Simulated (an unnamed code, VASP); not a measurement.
Two plane-wave programs on MgBe

File INCAR:

```
SYSTEM = MgBe
PREC = Accurate ; ENCUT = 600
EDIFF = 1E-6 ; ISMEAR = 0
SIGMA = 0.1 ; LREAL = .False.
LASPH = .True. ; NELM = 100
ALGO = Normal ; ISIF = 3
LWAVE = .False. ; LCHARG = .False.
GGA = PS ; IBRION = 2
NSW = 100 ; EDIFFG = -0.05
```

The input KPOINTS:

```
Automatic mesh
0
Gamma
  9 9 6
  0 0 0
```

Contents of POSCAR:

```
MgBe
1.0
    2.6487934257      0.0000000000      0.0000000000
   -1.3243967128      2.2939223960      0.0000000000
    0.0000000000      0.0000000000      4.1478721519
Mg Be
1 1
Direct
    0.3333333333      0.6666666667      0.0000000000
    0.6666666667      0.3333333333      0.5000000000
```

Input for the unnamed code:

```yaml
crystal:
  lattice:
    - [2.6487934257, 0.0, 0.0]
    - [-1.3243967128, 2.293922396, 0.0]
    - [0.0, 0.0, 4.1478721519]
  atoms:
    - { symbol: Mg, position: [0.3333333333, 0.6666666667, 0.0] }
    - { symbol: Be, position: [0.6666666667, 0.3333333333, 0.5] }
basis:
  ecutwfc: 420
kpoints:
  mp_grid: { grid: [9, 9, 6] }
hamiltonian:
  xc: pbesol
scf:
  occupations: { method: gaussian, width: 0.1 }
output:
  forces: true
  stress: true
  eigenvalues: true
relax:
  adjacent_minimum: "off"
  f_tol: 0.05
  max_steps: 80
  cell: { stress_tol: 0.5 }
```

The cell comes from a database or a generator and needn't be the stable form of this composition.

Alike in both runs: task relaxation of cell and atoms; functional PBEsol; k mesh 9 × 9 × 6; occupations gaussian, width 0.1 eV; no spin polarisation.

|  | VASP | unnamed code |
| --- | --- | --- |
| version | VASP 6.6.1 | unnamed code |
| potentials or method | VASP PAW PBE potentials, release 64 (Mg, Be) | scalar-relativistic, plane waves, PAW |
| plane-wave cutoff (eV) | 600 | 420 |
| valence electrons in the cell | 4 | 12 |

```csv
,VASP,unnamed code,unnamed code less VASP
"gap on the k mesh at the Fermi level, each at its own relaxed structure (eV)",none,none,-
relaxed volume (Å³/atom),15.05,15.07,+0.024
relaxed cell length with the largest relative difference (Å),4.170,4.163,-0.0072
energy change over the relaxation (meV/atom),-120,-116,+4.3
```

A gap of «none» marks a metal or a gap that the smearing closes. The two sets of potentials don't hold the same shells in valence.

Caveats: the volume moved by over 15 % (VASP); the PAW data sets were made with another functional, which shifts forces and pressure a little (VASP).
